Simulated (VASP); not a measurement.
Consider the following.

```
CELL_PARAMETERS angstrom
      4.84033     0.00000     0.00000
     -2.42016     4.19185     0.00000
      0.00000     0.00000     3.32126
ATOMIC_POSITIONS crystal
  Tm 0.00000 0.00000 0.00000
  Cd 0.33333 0.66667 0.50000
  Cd 0.66667 0.33333 0.50000
```

Method: PBEsol GGA, VASP's PBE PAW potentials (set 64) (plane waves; VASP 6.6.1). Run with 400 eV cut-off, 8×8×10 Γ-centred mesh, tetrahedra with Blöchl corrections, potentials Tm_3 Cd.

The 4f electrons are frozen in the core of the lanthanide potential, so 4f levels, which can set the real gap, and their magnetism are missing.

Q: Tabulate the total density of states (states/eV per cell) against energy (eV; zero at the valence-band maximum or, without a gap, the Fermi level).

A: 
```
E (eV) | DOS (states/eV)
    -9.95 |  0.00
    -9.76 |  0.00
    -9.46 | ##### 3.69
    -9.26 | ############# 9.41
    -9.05 | ############################ 20.5
    -8.86 | ############### 10.6
    -8.56 | ################## 12.9
    -8.36 | ############################## 21.7
    -8.16 | ############### 11.2
    -7.96 | ######### 6.81
    -7.66 |  0.19
    -7.46 |  0.25
    -7.26 |  0.28
    -6.96 |  0.34
    -6.76 | # 0.37
    -6.56 | # 0.41
    -6.36 | # 0.45
    -6.06 | # 0.51
    -5.86 | # 0.62
    -5.66 | # 0.68
    -5.46 | # 0.65
    -5.16 | # 0.65
    -4.96 | # 0.66
    -4.76 | # 0.91
    -4.46 | # 0.95
    -4.26 | # 1.00
    -4.06 | # 1.07
    -3.86 | # 1.04
    -3.56 | # 0.66
    -3.36 | # 0.62
    -3.16 | # 0.70
    -2.96 | # 0.79
    -2.66 | # 0.90
    -2.46 | # 1.00
    -2.26 | ## 1.12
    -2.06 | # 1.02
    -1.76 | # 0.73
    -1.56 | # 0.92
    -1.36 | ## 1.64
    -1.06 | ### 2.08
    -0.86 | ## 1.54
    -0.67 | ## 1.34
    -0.47 | ### 1.83
    -0.17 | ### 1.92
     0.04 | ### 2.11
     0.23 | ### 2.42
     0.43 | ### 2.13
     0.73 | ## 1.25
     0.93 | # 1.01
     1.13 | # 0.87
     1.43 | # 0.83
     1.63 | ## 1.22
     1.83 | ### 2.06
     2.03 | ### 2.03
     2.33 | ### 2.35
     2.53 | #### 2.70
     2.73 | ## 1.78
     2.93 | ## 1.60
     3.23 | #### 2.68
     3.43 | ### 2.30
```
Within 2 eV below the Fermi level the largest weight inside VASP's projection spheres is Tm d, then Cd p.

The structure comes from a computed database's TmCd2 entry (P6/mmm); how it stands against other phases isn't given here. It was relaxed first. The electron count is odd and the run is not spin-polarised, which forces a metal.
